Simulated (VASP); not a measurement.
A convergence study with VASP on YN (rock salt): one setting is varied, all else stays as given below, so the limit is that of these other settings.

```xyz
2
Lattice="0.0000 2.4400 2.4400 2.4400 0.0000 2.4400 2.4400 2.4400 0.0000" Properties=species:S:1:pos:R:3 pbc="T T T"
Y      0.0000     0.0000     0.0000
N      2.4400     2.4400     2.4400
```

Computed with PBE GGA, VASP's PBE PAW potentials (set 64) (plane waves; VASP). The tightest run used: 700 eV cut-off, 8×8×8 Γ-centred mesh, Gaussian smearing of 0.010 eV, potentials Y_sv N.

```json
[
 {"setting": "ENCUT = 300", "mean ε∞": "24.82", "highest Γ mode (cm⁻¹)": "113.1", "plane waves": "360"},
 {"setting": "ENCUT = 400", "mean ε∞": "23.05", "highest Γ mode (cm⁻¹)": "147.7", "plane waves": "544"},
 {"setting": "ENCUT = 500", "mean ε∞": "23.17", "highest Γ mode (cm⁻¹)": "145.4", "plane waves": "754"}
]
```

Question: These are the cheaper rows. Estimate the results at ENCUT = 700, and how far the last row shown lies from them.

Answer: 
```csv
quantity,tightest run,last row shown is off by
mean ε∞,23.13,0.04
highest Γ mode (cm⁻¹),145.7,-0.3
```

Left out are rungs that failed or repeat a setting and relaxations that didn't move; long series are thinned to 24 rows.

The compound is YN in the rock salt structure. The cell was not relaxed at this level.
